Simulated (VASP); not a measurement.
All values below come from PBE GGA, VASP's PBE PAW potentials (set 64) (plane waves; VASP).

Input for VASP

POSCAR:
```
B31CN31
1
    7.2488848259     0.0000000000     0.0000000000
    0.0000000000     7.2488848259     0.0000000000
   -0.0000000000    -0.0000000000     7.2488848259
B N C
31 31 1
Direct
  0.5000000000   0.0000000000   0.0000000000
  0.7504120000   0.2488770000  -0.0022770000
  0.7502490000   0.0010910000   0.2520100000
  0.0000000000   0.0000000000   0.0000000000
  0.2500000000   0.2500000000   0.0000000000
  0.5030050000   0.5068360000  -0.0033800000
  0.7500000000   0.7500000000   0.0000000000
  0.2500000000   0.0000000000   0.2500000000
  0.4985940000   0.2537470000   0.2536620000
  0.7470110000   0.4957060000   0.2496020000
  0.4976640000   0.0047610000   0.5015910000
  0.7455850000   0.2516380000   0.4996700000
  0.7500000000   0.0000000000   0.7500000000
  0.0000000000   0.5000000000   0.0000000000
  0.2500000000   0.7500000000   0.0000000000
  0.0000000000   0.2500000000   0.2500000000
  0.2498670000   0.4935910000   0.2474470000
  0.4981720000   0.7545390000   0.2469070000
  0.0000000000   0.0000000000   0.5000000000
  0.2523260000   0.2560640000   0.5039560000
  0.7510340000   0.7497990000   0.4972530000
  0.2500000000   0.0000000000   0.7500000000
  0.4986270000   0.2464840000   0.7503290000
  0.7517030000   0.5065430000   0.7479910000
  0.0000000000   0.7500000000   0.2500000000
  0.0000000000   0.5000000000   0.5000000000
  0.2500000000   0.7500000000   0.5000000000
  0.0000000000   0.2500000000   0.7500000000
  0.2500000000   0.5000000000   0.7500000000
  0.5000000000   0.7500000000   0.7500000000
  0.0000000000   0.7500000000   0.7500000000
  0.6186610000   0.1195730000   0.1263150000
  0.8766950000   0.3741440000   0.1282630000
  0.8817800000   0.1294240000   0.3737990000
  0.1250000000   0.1250000000   0.1250000000
  0.3813300000   0.3736620000   0.1210850000
  0.6273690000   0.6263690000   0.1280060000
  0.8750000000   0.8750000000   0.1250000000
  0.3732550000   0.1278990000   0.3692250000
  0.8727150000   0.6282470000   0.3707000000
  0.6303290000   0.1315910000   0.6296600000
  0.8736740000   0.3783460000   0.6295080000
  0.8750000000   0.1250000000   0.8750000000
  0.1250000000   0.6250000000   0.1250000000
  0.3750000000   0.8750000000   0.1250000000
  0.1250000000   0.3750000000   0.3750000000
  0.3800210000   0.6258090000   0.3756460000
  0.6250000000   0.8750000000   0.3750000000
  0.1250000000   0.1250000000   0.6250000000
  0.3784640000   0.3749590000   0.6186750000
  0.6259240000   0.6196460000   0.6189530000
  0.8750000000   0.8750000000   0.6250000000
  0.3750000000   0.1250000000   0.8750000000
  0.6250000000   0.3750000000   0.8750000000
  0.8750000000   0.6250000000   0.8750000000
  0.1250000000   0.8750000000   0.3750000000
  0.1250000000   0.6250000000   0.6250000000
  0.3750000000   0.8750000000   0.6250000000
  0.1250000000   0.3750000000   0.8750000000
  0.3750000000   0.6250000000   0.8750000000
  0.6250000000   0.8750000000   0.8750000000
  0.1250000000   0.8750000000   0.8750000000
  0.5043830000   0.4932730000   0.5006920000
```

INCAR:
```
NELMIN=4
LORBIT=10
ISPIN=2   # spin-polarised
GGA=PE   # PBE
ALGO=Fast   # Davidson, then RMM-DIIS
NSW=70   # most ionic steps
LCHARG=.FALSE.
LASPH=.TRUE.   # aspherical one-centre terms
SYSTEM=B31CN31
ENCUT=400   # plane-wave cut-off (eV)
MAGMOM=63*0.0159
NELM=100
EDIFF=1E-5   # SCF stop (eV)
EDIFFG=-0.03   # ionic stop
ISIF=2   # forces and stress, cell fixed
IBRION=2
NELECT=251.0
LREAL=Auto
LWAVE=.TRUE.
NUPDOWN=1
PREC=Normal
ISYM=0
SIGMA=0.05   # width (eV)
ISMEAR=0   # Gaussian
```

KPOINTS:
```
K-points
0
Gamma
1 1 1
```

POTCAR, in this order: B N C (PBE.64 set). Program: vasp_gam.

### Question
What will the output report for the number of irreducible k-points (NKPTS), largest plane-wave count, FFT grid (NGX, NGY, NGZ)?

### Answer

The number of irreducible k-points (NKPTS) is 1 and the largest plane-wave count is 3466. The FFT grid (NGX, NGY, NGZ) is 36 × 36 × 36.

The cell is a supercell with a defect, built from BN (zinc blende): C_B-vac_N, charge +1.
